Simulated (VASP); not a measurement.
# Cd2SeO (P3m1) in VASP: single point with PBE

Aim: the single point of Cd2SeO with PBE.

Everything below comes from runs of VASP 6.6.1. Logs are shortened: lines on timing, memory, paths and dates and some standing lists are left out, and cuts for length are marked.

### Step 1. The cell of the first run

Symmetry: P3m1, No. 156, trigonal system. Conventional cell: a = 3.933 Å, b = 3.933 Å, c = 6.549 Å, α = 90.00°, β = 90.00°, γ = 120.00°. O (site symmetry 3m) has 4 Cd at 2.17 to 2.33 Å within 2.9 Å. Se (site symmetry 3m) has 4 Cd at 2.58 to 2.65 Å within 3.4 Å. Cd (site symmetry 3m) has 1 O at 2.17 Å and 3 Se at 2.58 Å within 2.9 Å. Cd (site symmetry 3m) has 3 O at 2.33 Å and 1 Se at 2.65 Å within 3.1 Å.

### Step 2. Single point, PBE

File INCAR:

```
SYSTEM = Cd2SeO
ALGO     = Normal         ! electronic algorithm
EDIFF    = 1E-6           ! SCF threshold, eV
ENCUT    = 600            ! plane-wave cutoff, eV
GGA      = PE             ! functional
GGA_COMPAT= .FALSE.      
ISIF     = 2              ! what is computed and relaxed
ISMEAR   = -1             ! smearing method
LASPH    = .TRUE.         ! aspherical terms in the spheres
LCHARG   = .TRUE.         ! write CHGCAR
LELF     = .TRUE.         ! ELF
LREAL    = .FALSE.        ! projectors in reciprocal space
LVHAR    = .TRUE.       
LWAVE    = .FALSE.        ! write WAVECAR
NBANDS   = 26             ! bands
NELM     = 120            ! most SCF steps
PREC     = Accurate       ! precision mode
SIGMA    = 0.02           ! smearing width, eV
```

File KPOINTS:

```
k-points
0
G
  3 3 3
  0 0 0
```

File POSCAR:

```
Cd2SeO
1.0
    3.9326260986      0.0000000000      0.0000000000
   -1.9663130493      3.4057541050      0.0000000000
    0.0000000000      0.0000000000      6.5492775178
O Se Cd
1 1 2
Direct
    0.6666666667      0.3333333333      0.0053175422
    0.3333333333      0.6666666667      0.4876715637
    0.6666666667      0.3333333333      0.6732963316
    0.3333333333      0.6666666667      0.0837145625
```

Potentials or basis: VASP PAW PBE potentials, release 64 (O, Se, Cd).

Command:

```bash
cat potpaw_PBE.64/O/POTCAR potpaw_PBE.64/Se/POTCAR potpaw_PBE.64/Cd/POTCAR > POTCAR
mpirun -np 1 vasp_std > vasp.out
```

OUTCAR:

```text
SYSTEM = Cd2SeO
   EDIFF = 1E-6
   ENCUT = 600
   GGA = PE
   ISIF = 2
   ISMEAR = -1
   LASPH = .TRUE.
   LREAL = .FALSE.
   NELM = 120
   PREC = Accurate

 ion  position               nearest neighbor table
   1  0.667  0.333  0.005-   3 2.17   4 2.33   4 2.33   4 2.33
   2  0.333  0.667  0.488-   3 2.58   3 2.58   3 2.58   4 2.65
   3  0.667  0.333  0.673-   1 2.17   2 2.58   2 2.58   2 2.58   4 3.52   4 3.52   4 3.52
   4  0.333  0.667  0.084-   1 2.33   1 2.33   1 2.33   2 2.65   3 3.52   3 3.52   3 3.52

  LATTYP: Found a hexagonal cell.
 ALAT       =     3.9326260986
 C/A-ratio  =     1.6653699980

  Lattice vectors:

 A1 = (   3.9326260986,   0.0000000000,   0.0000000000)
 A2 = (  -1.9663130493,   3.4057541050,   0.0000000000)
 A3 = (   0.0000000000,   0.0000000000,   6.5492775178)

Analysis of symmetry for initial positions (statically):
=====================================================================
 Subroutine PRICEL returns:
 Original cell was already a primitive cell.

 Routine SETGRP: Setting up the symmetry group for a
 hexagonal supercell.

 Subroutine GETGRP returns: Found  6 space group operations
 (whereof  6 operations were pure point group operations)
 out of a pool of 24 trial point group operations.

The static configuration has the point symmetry C_3v.

Analysis of symmetry for dynamics (positions and initial velocities):
=====================================================================
 Subroutine PRICEL returns:
 Original cell was already a primitive cell.

 Routine SETGRP: Setting up the symmetry group for a
 hexagonal supercell.

 Subroutine GETGRP returns: Found  6 space group operations
 (whereof  6 operations were pure point group operations)
 out of a pool of 24 trial point group operations.

The dynamic configuration has the point symmetry C_3v.

 Subroutine INISYM returns: Found  6 space group operations
 (whereof  6 operations are pure point group operations),
 and found     1 'primitive' translations

----------------------------------------------------------------------------------------

                                     Primitive cell

  volume of cell :      87.7181

  direct lattice vectors                    reciprocal lattice vectors
     3.932626099  0.000000000  0.000000000     0.254283010  0.146810364  0.000000000
    -1.966313049  3.405754105  0.000000000     0.000000000  0.293620728  0.000000000
     0.000000000  0.000000000  6.549277518     0.000000000  0.000000000  0.152688598

  length of vectors
     3.932626099  3.932626099  6.549277518     0.293620728  0.293620728  0.152688598

  position of ions in fractional coordinates (direct lattice)
     0.666666667  0.333333333  0.005317542
     0.333333333  0.666666667  0.487671564
     0.666666667  0.333333333  0.673296332
     0.333333333  0.666666667  0.083714562

  ion indices of the primitive-cell ions
   primitive index   ion index
                 1           1
                 2           2
                 3           3
                 4           4

----------------------------------------------------------------------------------------

 KPOINTS: k-points

Automatic generation of k-mesh.
 Grid dimensions read from file:
 generate k-points for:    3    3    3

 Generating k-lattice:

  Cartesian coordinates                     Fractional coordinates (reciprocal lattice)
     0.084761003  0.048936788  0.000000000     0.333333333  0.000000000  0.000000000
     0.000000000  0.097873576  0.000000000     0.000000000  0.333333333  0.000000000
     0.000000000  0.000000000  0.050896199     0.000000000  0.000000000  0.333333333

  Length of vectors
     0.097873576  0.097873576  0.050896199

  Shift w.r.t. Gamma in fractional coordinates (k-lattice)
     0.000000000  0.000000000  0.000000000

 Subroutine IBZKPT returns following result:
 ===========================================

 Found      7 irreducible k-points:

 Following reciprocal coordinates:
            Coordinates               Weight
  0.000000  0.000000  0.000000      1.000000
  0.333333  0.000000  0.000000      6.000000
  0.333333  0.333333  0.000000      2.000000
  0.000000  0.000000  0.333333      2.000000
  0.333333  0.000000  0.333333      6.000000
  0.000000  0.333333  0.333333      6.000000
  0.333333  0.333333  0.333333      4.000000
   k-points           NKPTS =      7   k-points in BZ     NKDIM =      7   number of bands    NBANDS=     26
   number of dos      NEDOS =    301   number of ions     NIONS =      4
   total plane-waves  NPLWV =  55296
   dimension x,y,z NGX =    32 NGY =   32 NGZ =   54
   dimension x,y,z NGXF=    64 NGYF=   64 NGZF=  108
   ions per type =               1   1   2
   NGX,Y,Z   is equivalent  to a cutoff of  13.53, 13.53, 13.71 a.u.
   NGXF,Y,Z  is equivalent  to a cutoff of  27.06, 27.06, 27.41 a.u.
 SYSTEM =  Cd2SeO
   PREC   = accura    normal or accurate (medium, high low for compatibility)
   ISTART =      0    job   : 0-new  1-cont  2-samecut
   ICHARG =      2    charge: 1-file 2-atom 10-const
   ISPIN  =      1    spin polarized calculation?
   LNONCOLLINEAR =      F non collinear calculations
   LSORBIT =      F    spin-orbit coupling
   LASPH  =      T    aspherical Exc in radial PAW
   ENCUT  =  600.0 eV  44.10 Ry    6.64 a.u.   7.85  7.85 13.08*2*pi/ulx,y,z
   NELM   =    120;   NELMIN=  2; NELMDL= -5     # of ELM steps
   EDIFF  = 0.1E-05   stopping-criterion for ELM
   LREAL  =      F    real-space projection
   EDIFFG = 0.1E-04   stopping-criterion for IOM
   NSW    =      0    number of steps for IOM
   IBRION =     -1    ionic relax: 0-MD 1-quasi-New 2-CG
   NFREE  =      0    steps in history (QN), initial steepest desc. (CG)
   ISIF   =      2    stress and relaxation
   ISYM   =      2    0-nonsym 1-usesym 2-fastsym
   POTIM  = 0.5000    time-step for ionic-motion
   TEBEG  =    0.0;   TEEND  =   0.0 temperature during run
   PSTRESS=    0.0 pullay stress
   NELECT =      36.0000    total number of electrons
   NUPDOWN=      -1.0000    fix difference up-down
   EMIN   =  10.00;   EMAX   =-10.00  energy-range for DOS
   EFERMI =   0.00;   METHOD = LEGACY
   ISMEAR =    -1;   SIGMA  =   0.02  broadening in eV -4-tet -1-fermi 0-gaus
   EFERMI_NEDOS =   21; number of points for ismear=-14 and -15
   IALGO  =     38    algorithm
   IMIX   =      4    mixing-type and parameters
     AMIX     =   0.40;   BMIX     =  1.00
     AMIX_MAG =   1.60;   BMIX_MAG =  1.00
  volume/ion in A,a.u.               =      21.93       147.99
  Fermi-wavevector in a.u.,A,eV,Ry     =   1.216595  2.299030 20.138016  1.480102
  Thomas-Fermi vector in A             =   2.351943
   LORBIT       =      0    0 simple, 1 ext, 2 COOP (PROOUT), +10 PAW based schemes
   GGA     = PE    functional components
   LHFCALC =     F    Hartree Fock is set to
   AEXX    =    0.0000 exact exchange contribution
   IVDW    =     0    specifies the selected vdW correction
   LEPSILON=     F    determine dielectric tensor
   LRPA    =     F    only Hartree local field effects (RPA)
 non-spin polarized calculation
  energy-cutoff  :      600.00
  volume of cell :       87.72
 maximum number of plane-waves:      2958
 NGX is ok and might be reduce to    32
   NGX = 15   NGY = 15   NGZ = 27

 number of electron      35.9999998 magnetization

 Free energy of the ion-electron system (eV)
  ---------------------------------------------------
  ext. energy  EPLUGINS =         0.00000000
  ---------------------------------------------------
  free energy    TOTEN  =       -12.50761649 eV

  energy without entropy =      -12.50419714  energy(sigma->0) =      -12.50590681

 E-fermi :   1.4977     XC(G=0):  -9.4550

 val. band max:        1.4864547854   @ k =   0.0000   0.0000   0.0000
 cond. band min:       2.0664864768   @ k =   0.0000   0.0000   0.3333
 fundamental gap:      0.5800316914
 Fermi energy:         1.4976777376

 k-point     1 :       0.0000    0.0000    0.0000
  band No.  band energies     occupation
      1     -15.9324      2.00000
      2     -11.4981      2.00000
      3      -6.7465      2.00000
      4      -6.7465      2.00000
      5      -6.7361      2.00000
      6      -6.6245      2.00000
[... 18 lines left out ...]
     25      10.5689      0.00000
     26      10.5689      0.00000

 k-point     2 :       0.3333    0.0000    0.0000
  band No.  band energies     occupation
      1     -15.8531      2.00000
      2     -11.1812      2.00000
      3      -6.6707      2.00000
      4      -6.6671      2.00000
      5      -6.5980      2.00000
      6      -6.4537      2.00000
[... 18 lines left out ...]
     25      10.4578      0.00000
     26      10.9280      0.00000

 k-point     3 :       0.3333    0.3333    0.0000
  band No.  band energies     occupation
      1     -15.8146      2.00000
      2     -11.0191      2.00000
      3      -6.7683      2.00000
      4      -6.5338      2.00000
      5      -6.4638      2.00000
      6      -6.4239      2.00000
[... 18 lines left out ...]
     25       9.8964      0.00000
     26      10.9520      0.00000

 k-point     4 :       0.0000    0.0000    0.3333
  band No.  band energies     occupation
      1     -15.9294      2.00000
      2     -11.4881      2.00000
      3      -6.7393      2.00000
      4      -6.7393      2.00000
      5      -6.6935      2.00000
      6      -6.6453      2.00000
[... 18 lines left out ...]
     25      10.1016      0.00000
     26      10.1016      0.00000

 k-point     5 :       0.3333    0.0000    0.3333
  band No.  band energies     occupation
      1     -15.8514      2.00000
      2     -11.1673      2.00000
      3      -6.7364      2.00000
      4      -6.6388      2.00000
      5      -6.6151      2.00000
      6      -6.4627      2.00000
[... 18 lines left out ...]
     25      10.2080      0.00000
     26      11.2406      0.00000

 k-point     6 :       0.0000    0.3333    0.3333
  band No.  band energies     occupation
      1     -15.8514      2.00000
      2     -11.1672      2.00000
      3      -6.7184      2.00000
      4      -6.6383      2.00000
      5      -6.6011      2.00000
      6      -6.4938      2.00000
[... 18 lines left out ...]
     25      10.3390      0.00000
     26      11.5208      0.00000

 k-point     7 :       0.3333    0.3333    0.3333
  band No.  band energies     occupation
      1     -15.8135      2.00000
      2     -11.0038      2.00000
      3      -6.7093      2.00000
      4      -6.6525      2.00000
      5      -6.5158      2.00000
      6      -6.4165      2.00000
[... 18 lines left out ...]
     25      10.6545      0.00000
     26      10.9030      0.00000

------------------------ aborting loop because EDIFF is reached ----------------------------------------

  FORCE on cell =-STRESS in cart. coord.  units (eV):
  Direction    XX          YY          ZZ          XY          YZ          ZX
  --------------------------------------------------------------------------------------
  -------------------------------------------------------------------------------------
  Total        1.7861457      1.7861457      1.7688492     -0.0000000      0.0000000      0.0000000
  in kB       32.6240682     32.6240682     32.3081470     -0.0000000      0.0000000      0.0000000
  external PRESSURE =      32.5187611 kB  Pullay stress =       0.0000000 kB

 VOLUME and BASIS-vectors are now :
 -----------------------------------------------------------------------------
  energy-cutoff  :      600.00
  volume of cell :       87.72
      direct lattice vectors                 reciprocal lattice vectors
     3.932626099  0.000000000  0.000000000     0.254283010  0.146810364  0.000000000
    -1.966313049  3.405754105  0.000000000     0.000000000  0.293620728  0.000000000
     0.000000000  0.000000000  6.549277518     0.000000000  0.000000000  0.152688598

 POSITION                                       TOTAL-FORCE (eV/Angst)
 -----------------------------------------------------------------------------------
      1.96631      1.13525      0.03483         0.000000     -0.000000      0.119948
     -0.00000      2.27050      3.19390         0.000000      0.000000     -0.113819
      1.96631      1.13525      4.40960         0.000000      0.000000      0.026760
     -0.00000      2.27050      0.54827        -0.000000     -0.000000     -0.032890
 -----------------------------------------------------------------------------------
    total drift:                               -0.000000     -0.000000      0.000018

  FREE ENERGIE OF THE ION-ELECTRON SYSTEM (eV)
  ---------------------------------------------------
  free  energy   TOTEN  =       -12.5076164878 eV

  energy  without entropy=      -12.5041971375  energy(sigma->0) =      -12.50590681
```

Wall time 37 s (1 thread of Intel Xeon 8481C, shared host); peak memory 0.23 GiB.

Results:

* Free energy: -12.5076 eV
* Pressure: 3.3 GPa
* Largest force: 0.120 eV/Å
* Band gap on the k mesh: zero (filled and empty bands touch)

Forces in eV/Å, atoms in the order of the input:
```
O    0.000  0.000  0.120
Se   0.000  0.000 -0.114
Cd   0.000  0.000  0.027
Cd   0.000  0.000 -0.033
```

Levels at points of the mesh, in eV from the Fermi level:
```tsv
k point	band 15	band 16	band 17	band 18	band 19	band 20	band 21	band 22
(0.00, 0.00, 0.00)	-1.82	-1.27	-0.98	-0.01	-0.01	3.29	6.37	7.24
```

Caveat: the k points lie up to 0.61 Å⁻¹ apart; semilocal functionals underestimate gaps, and a narrow one can read as zero.

The gap in the log of VASP goes by the Fermi energy; the results here count the filled bands.